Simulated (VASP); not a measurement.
Level of theory: optB88-vdW, VASP's PBE PAW potentials (set 64) (plane waves; VASP).

VASP ran on this input.

INCAR:
```
SYSTEM  =  HfB2
PREC  =  Accurate; ENCUT  =  520; LREAL  =  .False.
LASPH  =  .True.; ICHARG  =  11
EDIFF  =  1E-7; NELM  =  100; ALGO  =  Normal
LMAXMIX  =  6
ISMEAR  =  0; SIGMA  =  0.05
GGA  =  BO; LUSE_VDW  =  .True.; AGGAC  =  0.0
PARAM1  =  0.1833333333; PARAM2  =  0.22
LWAVE  =  .False.; LCHARG  =  .False.; LORBIT  =  11
```

**KPOINTS**
```
k-points along high-symmetry lines
10
Line-mode
Reciprocal
  0.000000   0.000000   0.000000 ! GAMMA
 -0.000000   0.500000   0.000000 ! M

 -0.000000   0.500000   0.000000 ! M
 -0.333333   0.666667   0.000000 ! K

 -0.333333   0.666667   0.000000 ! K
  0.000000   0.000000   0.000000 ! GAMMA

  0.000000   0.000000   0.000000 ! GAMMA
  0.000000   0.000000   0.500000 ! A

  0.000000   0.000000   0.500000 ! A
 -0.000000   0.500000   0.500000 ! L

 -0.000000   0.500000   0.500000 ! L
 -0.333333   0.666667   0.500000 ! H

 -0.333333   0.666667   0.500000 ! H
  0.000000   0.000000   0.500000 ! A

 -0.000000   0.500000   0.500000 ! L
 -0.000000   0.500000   0.000000 ! M

 -0.333333   0.666667   0.500000 ! H
 -0.333333   0.666667   0.000000 ! K
```

### POSCAR
```
HfB2
1
    1.5686871968    -2.7170461576     0.0000000000
    1.5686871968     2.7170461576     0.0000000000
    0.0000000000     0.0000000000     3.5081265613
Hf B
1 2
Direct
  0.0000000000   0.0000000000   0.0000000000
  0.3333330000   0.6666670000   0.5000000000
  0.6666670000   0.3333330000   0.5000000000
```

POTCAR, in this order: Hf_pv B (PBE.64 set). Program: vasp_std. Read from the step before: CHGCAR.

Output of the run:

File OSZICAR:
```
       N       E                     dE             d eps       ncg     rms          rms(c)
DAV:   1     0.333375291453E+02    0.33338E+02   -0.85339E+03  2160   0.126E+03
DAV:   2    -0.195595773968E+02   -0.52897E+02   -0.49542E+02  2696   0.238E+02
DAV:   3    -0.212876855738E+02   -0.17281E+01   -0.16702E+01  2856   0.318E+01
DAV:   4    -0.213091525541E+02   -0.21467E-01   -0.21425E-01  2684   0.347E+00
DAV:   5    -0.213094081503E+02   -0.25560E-03   -0.25545E-03  2736   0.334E-01
DAV:   6    -0.213094138194E+02   -0.56692E-05   -0.56687E-05  2684   0.431E-02
DAV:   7    -0.213094139883E+02   -0.16883E-06   -0.16829E-06  2740   0.596E-03
DAV:   8    -0.213094139938E+02   -0.54908E-08   -0.65498E-08  2048   0.946E-04
   1 F= -.21309414E+02 E0= -.21308331E+02  d E =-.216505E-02
```

File OUTCAR:
```
 val. band max:        7.9206654837   @ k =   0.0000   0.0000   0.2778

 cond. band min:       7.9796743955   @ k =  -0.0000   0.0000   0.5000



 k-point     1 :       0.0000    0.0000    0.0000
  band No.  band energies     occupation
      1     -23.2695      2.00000
      2     -22.7639      2.00000
      3     -22.7639      2.00000
      4      -6.0884      2.00000
      5       4.5762      2.00000
      6       4.7096      2.00000
      7       4.7096      2.00000
      8       4.7225      2.00000
      9      11.4789      0.00000
     10      11.4789      0.00000
     11      11.9846      0.00000
     12      11.9852      0.00000

 k-point     2 :       0.0000    0.0556    0.0000
  band No.  band energies     occupation
      1     -23.2657      2.00000
      2     -22.7879      2.00000
      3     -22.7692      2.00000
      4      -6.0221      2.00000
      5       4.5141      2.00000
      6       4.6478      2.00000
      7       4.6643      2.00000
      8       4.7055      2.00000
      9      11.4325      0.00000
     10      11.4345      0.00000
     11      11.5687      0.00000
     12      11.6370      0.00000

 k-point     3 :       0.0000    0.1111    0.0000
  band No.  band energies     occupation
      1     -23.2545      2.00000
      2     -22.8567      2.00000
      3     -22.7845      2.00000
      4      -5.8263      2.00000
      5       3.9955      2.00000
      6       4.5071      2.00000
      7       4.6870      2.00000
      8       4.8435      2.00000
      9      10.6356      0.00000
     10      11.2865      0.00000
     11      11.3026      0.00000
     12      11.7640      0.00000

 k-point     4 :       0.0000    0.1667    0.0000
  band No.  band energies     occupation
      1     -23.2373      2.00000
      2     -22.9602      2.00000
      3     -22.8079      2.00000
      4      -5.5102      2.00000
      5       3.2791      2.00000
      6       4.2904      2.00000
      7       4.6411      2.00000
...
```

The density is held fixed in this step, so its total energy and stress have no physical meaning. Unless said otherwise, spin-orbit coupling is left out, though it shifts the bands of the heavy elements here.

The compound is HfB2 in the AlB2 type structure. It was relaxed first. It is a metal at this level: the "val. band max" and "cond. band min" printed above don't bound a real gap.
